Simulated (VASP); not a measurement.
# SnGeH2 in VASP: notebook, part 2 of 2

VASP 6.6.1. The steps go on from the part before.

## (3) Relaxation of the atoms, PBE+D3(BJ) (biaxial strain -0.040, atoms relaxed)

INCAR reads:

```
ALGO     = Fast           # electronic algorithm
DIPOL    = 0.5 0.5 0.499
EDIFF    = 1E-6           # SCF threshold, eV
EDIFFG   = -0.01          # ionic threshold
ENCUT    = 520            # plane-wave cutoff, eV
GGA      = PE             # functional
IBRION   = 2              # ionic algorithm
IDIPOL   = 3            
ISIF     = 2              # what is computed and relaxed
ISMEAR   = 0              # smearing method
IVDW     = 12             # dispersion correction
LASPH    = T              # aspherical terms in the spheres
LCHARG   = F              # write CHGCAR
LDIPOL   = T            
LREAL    = F              # projectors in reciprocal space
LWAVE    = F              # write WAVECAR
NELM     = 100            # most SCF steps
NSW      = 60             # ionic steps
PREC     = Accurate       # precision mode
SIGMA    = 0.02           # smearing width, eV
```

KPOINTS reads:

```
k-points
0
Gamma
  9 9 1
```

POSCAR reads:

```
SnGeH2
1.0
    4.1908952354      0.0000000000      0.0000000000
   -2.0954476177      3.6294217384      0.0000000000
    0.0000000000      0.0000000000     32.0000000000
Ge Sn H
1 1 2
Direct
    0.3333333333      0.6666666667      0.5122234139
    0.6666666667      0.3333333333      0.4876396366
    0.3333333333      0.6666666667      0.5607365158
    0.6666666667      0.3333333333      0.4334629338
```

Potentials or basis: VASP PAW PBE potentials, release 64 (Ge_d, Sn_d, H).

Run with:

```
cat potpaw_PBE.64/Ge_d/POTCAR potpaw_PBE.64/Sn_d/POTCAR potpaw_PBE.64/H/POTCAR > POTCAR
mpirun -np 1 vasp_std > vasp.out
```

OUTCAR:

```text
EDIFF = 1E-6
   EDIFFG = -0.01
   ENCUT = 520
   GGA = PE
   IBRION = 2
   ISIF = 2
   ISMEAR = 0
   IVDW = 12
   LASPH = T
   LREAL = F
   NELM = 100
   NSW = 60
   PREC = Accurate
 IVDW          = 12

 ion  position               nearest neighbor table
   1  0.333  0.667  0.512-   3 1.55   2 2.54   2 2.54   2 2.54
   2  0.667  0.333  0.488-   4 1.73   1 2.54   1 2.54   1 2.54
   3  0.333  0.667  0.561-   1 1.55
   4  0.667  0.333  0.433-   2 1.73

  LATTYP: Found a hexagonal cell.
 ALAT       =     4.1908952354
 C/A-ratio  =     7.6356000813

  Lattice vectors:

 A1 = (   4.1908952354,   0.0000000000,   0.0000000000)
 A2 = (  -2.0954476177,   3.6294217384,   0.0000000000)
 A3 = (   0.0000000000,   0.0000000000,  32.0000000000)

Analysis of symmetry for initial positions (statically):
=====================================================================
 Subroutine PRICEL returns:
 Original cell was already a primitive cell.

 Routine SETGRP: Setting up the symmetry group for a
 hexagonal supercell.

 Subroutine GETGRP returns: Found  6 space group operations
 (whereof  6 operations were pure point group operations)
 out of a pool of 24 trial point group operations.

The static configuration has the point symmetry C_3v.

Analysis of symmetry for dynamics (positions and initial velocities):
=====================================================================
 Subroutine PRICEL returns:
 Original cell was already a primitive cell.

 Routine SETGRP: Setting up the symmetry group for a
 hexagonal supercell.

 Subroutine GETGRP returns: Found  6 space group operations
 (whereof  6 operations were pure point group operations)
 out of a pool of 24 trial point group operations.

The dynamic configuration has the point symmetry C_3v.

 Subroutine INISYM returns: Found  6 space group operations
 (whereof  6 operations are pure point group operations),
 and found     1 'primitive' translations

----------------------------------------------------------------------------------------

                                     Primitive cell

  volume of cell :     486.7368

  direct lattice vectors                    reciprocal lattice vectors
     4.190895235  0.000000000  0.000000000     0.238612503  0.137762993  0.000000000
    -2.095447618  3.629421738  0.000000000     0.000000000  0.275525985  0.000000000
     0.000000000  0.000000000 32.000000000     0.000000000  0.000000000  0.031250000

  length of vectors
     4.190895235  4.190895235 32.000000000     0.275525985  0.275525985  0.031250000

  position of ions in fractional coordinates (direct lattice)
     0.333333333  0.666666667  0.512223414
     0.666666667  0.333333333  0.487639637
     0.333333333  0.666666667  0.560736516
     0.666666667  0.333333333  0.433462934

  ion indices of the primitive-cell ions
   primitive index   ion index
                 1           1
                 2           2
                 3           3
                 4           4

----------------------------------------------------------------------------------------

 KPOINTS: k-points

[... 59 lines left out ...]
   NFREE  =      1    steps in history (QN), initial steepest desc. (CG)
   ISIF   =      2    stress and relaxation
   ISYM   =      2    0-nonsym 1-usesym 2-fastsym
   POTIM  = 0.5000    time-step for ionic-motion
   TEBEG  =    0.0;   TEEND  =   0.0 temperature during run
   PSTRESS=    0.0 pullay stress
   NELECT =      30.0000    total number of electrons
   NUPDOWN=      -1.0000    fix difference up-down
   EMIN   =  10.00;   EMAX   =-10.00  energy-range for DOS
   EFERMI =   0.00;   METHOD = LEGACY
   ISMEAR =     0;   SIGMA  =   0.02  broadening in eV -4-tet -1-fermi 0-gaus
   EFERMI_NEDOS =   21; number of points for ismear=-14 and -15
   IALGO  =     68    algorithm
   IMIX   =      4    mixing-type and parameters
     AMIX     =   0.40;   BMIX     =  1.00
     AMIX_MAG =   1.60;   BMIX_MAG =  1.00
  volume/ion in A,a.u.               =     121.68       821.17
  Fermi-wavevector in a.u.,A,eV,Ry     =   0.646672  1.222032  5.689742  0.418184
  Thomas-Fermi vector in A             =   1.714730
   LORBIT       =      0    0 simple, 1 ext, 2 COOP (PROOUT), +10 PAW based schemes
   GGA     = PE    functional components
   LHFCALC =     F    Hartree Fock is set to
   AEXX    =    0.0000 exact exchange contribution
   IVDW    =    12    specifies the selected vdW correction
   LEPSILON=     F    determine dielectric tensor
   LRPA    =     F    only Hartree local field effects (RPA)
 conjugate gradient relaxation of ions
 non-spin polarized calculation
 RMM-DIIS sequential band-by-band and
 Gauss-broadening in eV      SIGMA  =   0.02
  energy-cutoff  :      520.00
  volume of cell :      486.74
 maximum number of plane-waves:     13146
 NGX is ok and might be reduce to    32
   NGX = 15   NGY = 15   NGZ =119

 dipolmoment           0.000000      0.000000      0.001219 electrons x Angstroem

--------------------------------------- Ionic step        1  -------------------------------------------

 number of electron      29.9999994 magnetization

 Free energy of the ion-electron system (eV)
  ---------------------------------------------------
  ext. energy  EPLUGINS =         0.00000000
  ---------------------------------------------------
  free energy    TOTEN  =       -14.32119364 eV

  energy without entropy =      -14.32119364  energy(sigma->0) =      -14.32119364

------------------------ aborting loop because EDIFF is reached ----------------------------------------

 Edisp (eV)   -0.36996

 E8    (eV) :    -0.1683
[... 111 lines left out ...]
  FREE ENERGIE OF THE ION-ELECTRON SYSTEM (eV)
  ---------------------------------------------------
  free  energy   TOTEN  =       -14.7043244960 eV

  energy  without entropy=      -14.7043244960  energy(sigma->0) =      -14.70432450

[... ionic steps 4 to 7 ...]

--------------------------------------- Ionic step        8  -------------------------------------------

 number of electron      30.0000002 magnetization

------------------------ aborting loop because EDIFF is reached ----------------------------------------

 vacuum level on the upper side and lower side of the slab       (xc-potential included)        -0.129         0.002

 Edisp (eV)   -0.36756

 E8    (eV) :    -0.1673

  FORCE on cell =-STRESS in cart. coord.  units (eV):
  Direction    XX          YY          ZZ          XY          YZ          ZX
  --------------------------------------------------------------------------------------
  -------------------------------------------------------------------------------------
  Total       2.08818     2.08818    -0.01616     0.00000     0.00000    -0.00000
  in kB       6.87360     6.87360    -0.05318     0.00000     0.00000    -0.00000
  external pressure =        4.56 kB  Pullay stress =        0.00 kB
[... 67 lines left out ...]
--------------------------------------- Ionic step       10  -------------------------------------------

 number of electron      30.0000002 magnetization

 dipolmoment           0.000000      0.000000     -0.012830 electrons x Angstroem

 Free energy of the ion-electron system (eV)
  ---------------------------------------------------
  ext. energy  EPLUGINS =         0.00000000
  ---------------------------------------------------
  free energy    TOTEN  =       -14.34756579 eV

  energy without entropy =      -14.34756579  energy(sigma->0) =      -14.34756579

 E-fermi :  -3.1978     XC(G=0):  -1.6438

 val. band max:       -3.3394463662   @ k =   0.0000   0.0000   0.0000
 cond. band min:      -2.0932215602   @ k =   0.0000   0.0000   0.0000
 fundamental gap:      1.2462248061
 Fermi energy:        -3.1978481761

 k-point     1 :       0.0000    0.0000    0.0000
  band No.  band energies     occupation
      1     -27.5160      2.00000
      2     -27.5160      2.00000
      3     -27.5026      2.00000
      4     -27.4623      2.00000
      5     -27.4623      2.00000
      6     -24.4940      2.00000
[... 253 lines left out ...]
     18       0.4820      0.00000
     19       2.9624      0.00000

------------------------ aborting loop because EDIFF is reached ----------------------------------------

 vacuum level on the upper side and lower side of the slab       (xc-potential included)        -0.140        -0.003

 Edisp (eV)   -0.36754

 E8    (eV) :    -0.1673

  FORCE on cell =-STRESS in cart. coord.  units (eV):
  Direction    XX          YY          ZZ          XY          YZ          ZX
  --------------------------------------------------------------------------------------
  -------------------------------------------------------------------------------------
  Total       2.08196     2.08196    -0.01193     0.00000     0.00000     0.00000
  in kB       6.85312     6.85312    -0.03926     0.00000     0.00000     0.00000
  external pressure =        4.56 kB  Pullay stress =        0.00 kB
[... 19 lines left out ...]
  FREE ENERGIE OF THE ION-ELECTRON SYSTEM (eV)
  ---------------------------------------------------
  free  energy   TOTEN  =       -14.7151078367 eV

  energy  without entropy=      -14.7151078367  energy(sigma->0) =      -14.71510784

 reached required accuracy - stopping structural energy minimisation

 vacuum level on the upper side and lower side of the slab         1.036         1.177
```

It took 6.2 min on 1 thread of Intel Xeon 6975P-C (Granite Rapids), shared host; peak memory 0.68 GiB.

What came out:

* Free energy: -14.7151 eV
* Energy gained by relaxing: 6.0 meV/atom
* Ionic steps: 10
* Largest force after relaxing: 0.007 eV/Å
* Band gap on the k mesh: 1.25 eV, direct
* Dispersion energy per atom: -0.092 eV

Forces on the atoms (eV/Å):
```
Ge   0.000  0.000  0.007
Sn   0.000  0.000 -0.006
H    0.000  0.000  0.005
H    0.000  0.000 -0.006
```

Step by step:
| step | energy change (eV) | largest force (eV/Å) | pressure (GPa) |
| --- | --- | --- | --- |
| 1 | 0.0000 | 0.5890 | 0.62 |
| 2 | -0.0123 | 0.3902 | 0.64 |
| 3 | -0.0132 | 0.2892 | 0.64 |
| 4 | -0.0186 | 0.1959 | 0.59 |
| 5 | -0.0231 | 0.1345 | 0.48 |
| 6 | -0.0237 | 0.0771 | 0.45 |
| 7 | -0.0239 | 0.0112 | 0.46 |
| 8 | -0.0239 | 0.0170 | 0.46 |
| 9 | -0.0240 | 0.0131 | 0.45 |
| 10 | -0.0240 | 0.0072 | 0.46 |

Final structure:
```cif
data_structure
_symmetry_space_group_name_H-M 'P 1'
_symmetry_Int_Tables_number 1
_cell_length_a 4.1909
_cell_length_b 4.1909
_cell_length_c 32.0000
_cell_angle_alpha 90.000
_cell_angle_beta 90.000
_cell_angle_gamma 120.000
_cell_volume 486.74
loop_
_atom_site_label
_atom_site_type_symbol
_atom_site_fract_x
_atom_site_fract_y
_atom_site_fract_z
_atom_site_occupancy
Ge1 Ge 0.33333 0.66667 0.51360 1
Sn1 Sn 0.66667 0.33333 0.48627 1
H1 H 0.33333 0.66667 0.56186 1
H2 H 0.66667 0.33333 0.43233 1
```

Caveat: spin-orbit coupling is left out, which moves the levels of the heavy elements.
